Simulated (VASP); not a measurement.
Output of a VASP run:

**OSZICAR**
```
...
DAV:   3    -0.174445173091E+02   -0.57492E-04   -0.85185E-04  1792   0.621E-02    0.528E-02
DAV:   4    -0.174445130108E+02    0.42983E-05   -0.10081E-04  1000   0.182E-02    0.275E-02
DAV:   5    -0.174445145440E+02   -0.15332E-05   -0.13339E-05   880   0.721E-03
   2 F= -.17444515E+02 E0= -.17443340E+02  d E =-.290779E-02
       N       E                     dE             d eps       ncg     rms          rms(c)
DAV:   1    -0.174459317982E+02   -0.14188E-02   -0.33281E+00  1152   0.597E+00    0.538E-01
DAV:   2    -0.174510211613E+02   -0.50894E-02   -0.70961E-02  1200   0.920E-01    0.206E-01
DAV:   3    -0.174514769612E+02   -0.45580E-03   -0.75009E-03  1792   0.185E-01    0.144E-01
DAV:   4    -0.174514606693E+02    0.16292E-04   -0.87268E-04  1504   0.545E-02    0.903E-02
DAV:   5    -0.174514444526E+02    0.16217E-04   -0.15382E-04   992   0.218E-02    0.392E-02
DAV:   6    -0.174514517626E+02   -0.73100E-05   -0.31549E-05  1136   0.133E-02
   3 F= -.17451452E+02 E0= -.17450443E+02  d E =-.984501E-02
       N       E                     dE             d eps       ncg     rms          rms(c)
DAV:   1    -0.174350433755E+02    0.16401E-01   -0.13322E+01  1152   0.119E+01    0.109E+00
DAV:   2    -0.174557087057E+02   -0.20665E-01   -0.28649E-01  1184   0.184E+00    0.418E-01
DAV:   3    -0.174575100092E+02   -0.18013E-02   -0.29913E-02  1848   0.368E-01    0.273E-01
DAV:   4    -0.174574962759E+02    0.13733E-04   -0.33007E-03  1392   0.111E-01    0.185E-01
DAV:   5    -0.174574101095E+02    0.86166E-04   -0.66375E-04  1440   0.462E-02    0.784E-02
DAV:   6    -0.174574385700E+02   -0.28461E-04   -0.12652E-04  1400   0.246E-02    0.269E-02
DAV:   7    -0.174574443971E+02   -0.58271E-05   -0.14335E-05   968   0.105E-02
   4 F= -.17457444E+02 E0= -.17456785E+02  d E =-.158376E-01
       N       E                     dE             d eps       ncg     rms          rms(c)
DAV:   1    -0.174573782130E+02    0.60357E-04   -0.50031E-02  1184   0.722E-01    0.700E-02
DAV:   2    -0.174574574930E+02   -0.79280E-04   -0.10843E-03  1312   0.110E-01    0.257E-02
DAV:   3    -0.174574658434E+02   -0.83504E-05   -0.12451E-04  1680   0.231E-02    0.206E-02
DAV:   4    -0.174574654911E+02    0.35231E-06   -0.13820E-05   880   0.709E-03
   5 F= -.17457465E+02 E0= -.17456832E+02  d E =-.158587E-01
       N       E                     dE             d eps       ncg     rms          rms(c)
DAV:   1    -0.174576610781E+02   -0.19523E-03   -0.47326E-01  1152   0.213E+00    0.158E-01
DAV:   2    -0.174584796266E+02   -0.81855E-03   -0.10526E-02  1216   0.336E-01    0.722E-02
DAV:   3    -0.174585602237E+02   -0.80597E-04   -0.10297E-03  1808   0.655E-02    0.313E-02
DAV:   4    -0.174585645927E+02   -0.43690E-05   -0.10293E-05   960   0.842E-03
   6 F= -.17458565E+02 E0= -.17458034E+02  d E =-.109910E-02
       N       E                     dE             d eps       ncg     rms          rms(c)
DAV:   1    -0.174524454184E+02    0.61148E-02   -0.42559E+00  1152   0.639E+00    0.477E-01
DAV:   2    -0.174598356972E+02   -0.73903E-02   -0.95181E-02  1184   0.101E+00    0.218E-01
DAV:   3    -0.174605595285E+02   -0.72383E-03   -0.93580E-03  1856   0.198E-01    0.971E-02
DAV:   4    -0.174606015485E+02   -0.42020E-04   -0.19397E-04  1368   0.325E-02    0.690E-02
DAV:   5    -0.174606033321E+02   -0.17836E-05   -0.96238E-05  1024   0.176E-02
   7 F= -.17460603E+02 E0= -.17460396E+02  d E =-.313784E-02
```

OUTCAR:
```
------------------------ aborting loop because EDIFF is reached ----------------------------------------
  FORCE on cell =-STRESS in cart. coord.  units (eV):
  Direction    XX          YY          ZZ          XY          YZ          ZX
  --------------------------------------------------------------------------------------
  Total       -0.3529686     -0.3665500     -0.3585818      0.0000000      0.0000000      0.3575845
  in kB       -0.4306071     -0.4471759     -0.4374550      0.0000000      0.0000000      0.4362383
  external PRESSURE =      -0.4384127 kB  Pullay stress =       0.0000000 kB
  volume of cell :     1313.30
      direct lattice vectors                 reciprocal lattice vectors
    10.425873116  0.000000000  0.000000000     0.095915228  0.000000000  0.000000000
     0.000000000  4.256344613  0.000000000     0.000000000  0.234943382  0.000000000
     0.000000000  0.000000000 29.594856950     0.000000000  0.000000000  0.033789655
 POSITION                                       TOTAL-FORCE (eV/Angst)
 -----------------------------------------------------------------------------------
      6.90454      1.06409      8.10756        -0.018689      0.000000      0.005511
     10.40319      3.19226      9.26285        -0.002900      0.000000     -0.013034
      3.49747      1.06409     10.50503        -0.008858      0.000000      0.022298
      6.96500      3.19226     11.68196        -0.003588     -0.000000      0.015098
      0.01681      1.06409     12.92279         0.009669      0.000000      0.010109
      3.47959      3.19226     14.20411        -0.006927     -0.000000      0.002746
      6.94628      1.06409     15.39075         0.006927      0.000000     -0.002746
     10.40906      3.19226     16.67207        -0.009669      0.000000     -0.010109
      3.46087      1.06409     17.91290         0.003588      0.000000     -0.015098
      6.92841      3.19226     19.08983         0.008858      0.000000     -0.022298
      0.02268      1.06409     20.33201         0.002900      0.000000      0.013034
      3.52133      3.19226     21.48730         0.018689     -0.000000     -0.005511
 -----------------------------------------------------------------------------------
    total drift:                                0.000000      0.000000     -0.000000
  FREE ENERGIE OF THE ION-ELECTRON SYSTEM (eV)
  ---------------------------------------------------
  free  energy   TOTEN  =       -17.4606033321 eV

  energy  without entropy=      -17.4599821530  energy(sigma->0) =      -17.46039627

 reached required accuracy - stopping structural energy minimisation
```
(Selected blocks of OUTCAR.)

POSCAR:
```
Sr(211) slab
1
   10.4258731160    -0.0000000000    -0.0000000000
   -0.0000000000     4.2563446125     0.0000000000
    0.0000000000     0.0000000000    29.5948569502
Sr
12
Direct
  0.6666670000   0.2500000000   0.2716540000
  0.0000000000   0.7500000000   0.3131720000
  0.3333330000   0.2500000000   0.3546890000
  0.6666670000   0.7500000000   0.3962070000
  0.0000000000   0.2500000000   0.4377240000
  0.3333330000   0.7500000000   0.4792410000
  0.6666670000   0.2500000000   0.5207590000
  1.0000000000   0.7500000000   0.5622760000
  0.3333330000   0.2500000000   0.6037930000
  0.6666670000   0.7500000000   0.6453110000
  0.0000000000   0.2500000000   0.6868280000
  0.3333330000   0.7500000000   0.7283460000
```

Problem. Reconstruct the remaining input files.

Solution. Several could match; the one computed here: the input of the run itself, PBE GGA, plane waves, VASP's PBE PAW potentials (set 64).

**KPOINTS**
```
Automatic mesh
0
gamma
 3 7 1
```

INCAR:
```
ENCUT  =  400
ISIF  =  2
EDIFFG  =  -0.03   # ionic stop
LASPH  =  .True.
ALGO  =  Normal   # blocked Davidson
GGA  =  PE
PREC  =  Normal
LMAXMIX  =  4   # l cut-off of mixed one-centre charges
NSW  =  50   # most ionic steps
DIPOL  =  0.5 0.5 0.5
LDIPOL  =  .True.
NELMIN  =  4
IBRION  =  2   # conjugate gradients
NELM  =  100
IDIPOL  =  3
LREAL  =  .False.   # projection in real space or not
LCHARG  =  .False.
SYSTEM  =  Sr(211) slab
EDIFF  =  1E-5
SIGMA  =  0.1
ISMEAR  =  1   # Methfessel-Paxton
LWAVE  =  .True.
```

POTCAR, in this order: Sr_sv (PBE.64 set). Program: vasp_std.

The cell is a thin slab with vacuum, built from Sr (fcc): (211) face.
